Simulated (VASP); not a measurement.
A run of VASP 6.6.1:

INCAR

```
PREC     = Accurate       # precision mode
ENCUT    = 520            # plane-wave cutoff, eV
EDIFF    = 1E-6           # SCF threshold, eV
ISMEAR   = -1             # smearing method
SIGMA    = 0.1            # smearing width, eV
LREAL    = False          # projectors in reciprocal space
LASPH    = True           # aspherical terms in the spheres
NELM     = 100            # most SCF steps
ALGO     = Fast           # electronic algorithm
ISIF     = 2              # what is computed and relaxed
LWAVE    = False          # write WAVECAR
LCHARG   = False          # write CHGCAR
GGA      = PE             # functional
NBANDS   = 47             # bands
```

Contents of KPOINTS:

```
Automatic mesh
0
Gamma
  3 3 3
```

Contents of POSCAR:

```
Rb2MoF6
1.0
   -0.0538610000      4.4695940000      4.4335830000
    4.3392630000     -0.0447920000      4.4245140000
    4.4089120000      4.5301750000     -0.1144420000
Mo Rb F
1 2 6
Direct
    0.0116217612      0.9706964627      0.9910621293
    0.2364335992      0.2756333607      0.2517838656
    0.7839996539      0.7196528752      0.7366767382
    0.7755005088      0.2417800986      0.2202452208
    0.2057558210      0.7750747567      0.2235072962
    0.2285486823      0.7657392371      0.7774115068
    0.7880041843      0.2306937700      0.7611695931
    0.2084302677      0.2306323796      0.7585421781
    0.7740935763      0.7564190311      0.2034105784
```

Potentials or basis: VASP PAW PBE potentials, release 64 (Mo_sv, Rb_sv, F).

Run with:

```console
$ cat potpaw_PBE.64/Mo_sv/POTCAR potpaw_PBE.64/Rb_sv/POTCAR potpaw_PBE.64/F/POTCAR > POTCAR
$ mpirun -np 1 vasp_std > vasp.out
```

Hardware: 1 thread of AMD EPYC 9R45 96-Core Processor (Zen 5) (shared host).

Problem. How long does it take, and how much memory?

Solution. It took 3.3 min on 1 thread of AMD EPYC 9R45 96-Core Processor (Zen 5), with other jobs on the host, peak memory 0.35 GiB. Counts: scf iterations 32, k points 14.
